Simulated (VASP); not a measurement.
A 71-atom supercell of AlN (wurtzite) holds C on the N site with a neighbouring Al vacancy in charge state -2. It is relaxed twice, once without spin polarisation (closed shell, 0 μB) and once spin-polarised with the total moment held at 2 μB. An open-shell state with 0 μB was not tried. Computed with PBE GGA, VASP's PBE PAW potentials (set 64) (plane waves; VASP). Run with PREC = Normal, LREAL = Auto, ISYM = 0, NELECT = 286.0, EDIFF = 1E-5, 400 eV cut-off, 1×1×1 Γ-centred mesh, Gaussian smearing of 0.050 eV, potentials Al N C.

The cell is charged, with a uniform compensating background. The supercell is sampled at Γ alone, which is coarse: total energies, pressure and levels can be off, energies of defects by several tenths of an eV.

Task: Which spin state lies lower, and by how much?

Result: The state with 0 μB lies lower, by 0.20 eV.

The cell is a supercell with a defect, built from AlN (wurtzite).
